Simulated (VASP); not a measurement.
## SnS (space group F-43m): computed properties

Level of theory: PBEsol GGA, VASP's PBE PAW potentials (set 64) (plane waves; VASP 6.6.1).

```yaml
space_group: F-43m (216)
cell: a = 6.418 Å, b = 6.418 Å, c = 6.418 Å, α = 90.00°, β = 90.00°, γ = 90.00°
volume_per_atom: 33.04 Å³/atom
band gap (over mesh and band path): none (metal, semimetal or under 0.01 eV)
band_gap_with_spin_orbit_coupling: none (metallic)
density: 3.79 g/cm³
optical Γ-point spectrum: 153 (×3) cm⁻¹
C11: 34.1 GPa
C12: 38.6 GPa
C44: -18.0 GPa
```

```
CELL_PARAMETERS angstrom
      0.00000     3.20898     3.20898
      3.20898     0.00000     3.20898
      3.20898     3.20898     0.00000
ATOMIC_POSITIONS crystal
  Sn 0.00000 0.00000 0.00000
  S  0.75000 0.75000 0.75000
```

Finite-difference elastic constants of metals are sensitive to mesh and smearing; shear constants can be off by tens of GPa. Unless said otherwise, spin-orbit coupling is left out, though it shifts the bands of the heavy elements here.

The structure comes from a computed database's SnS entry (F-43m); SnS is normally a layered orthorhombic crystal (Pnma), not this zinc-blende form. With C44 below zero and C11 below C12, the cubic structure is mechanically unstable as computed, so its constants describe a cell held by symmetry. It was relaxed first, which changed the volume by -5 %. Symmetry was kept, so distortions that lower it aren't found.
